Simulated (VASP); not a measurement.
OSZICAR of a VASP run on BrGe₈H₂:

### OSZICAR
```
       N       E                     dE             d eps       ncg     rms          rms(c)
DAV:   1    -0.177309689179E+03   -0.17731E+03   -0.45265E-05  2372   0.286E-02    0.673E-03
DAV:   2    -0.177309682479E+03    0.67001E-05   -0.21633E-05  2524   0.292E-02    0.406E-03
DAV:   3    -0.177309681465E+03    0.10142E-05   -0.45391E-06  2084   0.109E-02    0.258E-03
DAV:   4    -0.177309681410E+03    0.55416E-07   -0.30836E-06  1769   0.417E-03
   1 F= -.17730968E+03 E0= -.17730968E+03  d E =-.537721E-16
```

### Question
Which electronic solver shows in the log?

### Answer
It is blocked Davidson (ALGO = Normal, or the opening steps of other solvers). The INCAR had ALGO = Normal.

### Question
Can the final energy be trusted as converged?

### Answer
The calculation finished and met its thresholds. It stopped with EDIFF = 1E-6, NELM = 100 (PBE GGA, plane waves, VASP's PBE PAW potentials (set 64)). This holds for the electronic steps at fixed atoms: it is a single-point run, not a relaxation, and forces of up to 0.15 eV/Å remain.

The cell is a thin slab with vacuum, built from Ge (diamond).
